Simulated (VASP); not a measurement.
Write the native input for VASP 6.6.1 that does the following.

| Property | Result |
| --- | --- |
| Task | single point |
| Functional | PBE |
| Potentials or basis | VASP PAW PBE potentials, release 64 (Tl_d, Co, F) |
| Cutoff | 520 eV |
| k mesh | 9 × 9 × 6 |
| Occupations | fermi-dirac, width 0.0374 eV |
| Spin | no spin polarisation |
| Dipole correction | no |
| Further INCAR settings | ALGO = Fast; EDIFF = 1e-06; NBANDS = 34 |

The structure of TlCoF4 lies in POSCAR:

```
TlCoF4
1.0
    3.6204294000      0.0000000000      0.0000000000
    0.0000000000      3.6204294000      0.0000000000
    0.0000000000      0.0000000000      6.3884027000
Tl Co F
1 1 4
Direct
    0.0000000000      0.0000000000      0.0000000000
    0.5000000000      0.5000000000      0.5000000000
    0.5000000000      0.0000000000      0.5000000000
    0.0000000000      0.5000000000      0.5000000000
    0.5000000000      0.5000000000      0.2150000000
    0.5000000000      0.5000000000      0.7850000000
```

The cell was built by a generator and needn't be a form met in nature.

The input as run:

INCAR

```
ALGO = Fast ; EDIFF = 1E-6
ENCUT = 520 ; GGA = PE
ISIF = 2 ; ISMEAR = -1
LASPH = T ; LCHARG = F
LREAL = F ; LWAVE = F
NBANDS = 34 ; NELM = 100
PREC = Accurate ; SIGMA = 0.0374
```

KPOINTS

```
k-points
0
Gamma
  9 9 6
```

Potentials or basis: VASP PAW PBE potentials, release 64 (Tl_d, Co, F).

Command:

```bash
$ cat potpaw_PBE.64/Tl_d/POTCAR potpaw_PBE.64/Co/POTCAR potpaw_PBE.64/F/POTCAR > POTCAR
$ mpirun -np 1 vasp_std > vasp.out
```

Results of the run:

| Item | Value |
| --- | --- |
| Pressure | 7.9 GPa |
| Largest force | 0.445 eV/Å |
| Band gap on the k mesh | none (metal or under the smearing width) |

Caveat: the run has no spin polarisation; semilocal functionals often make such compounds metallic where correlation or magnetic order opens a gap, which also shifts bond lengths.

It took 85 s on 1 thread of Intel(R) Xeon(R) Platinum 8559C (Emerald Rapids) (shared host), peak memory 0.28 GiB.
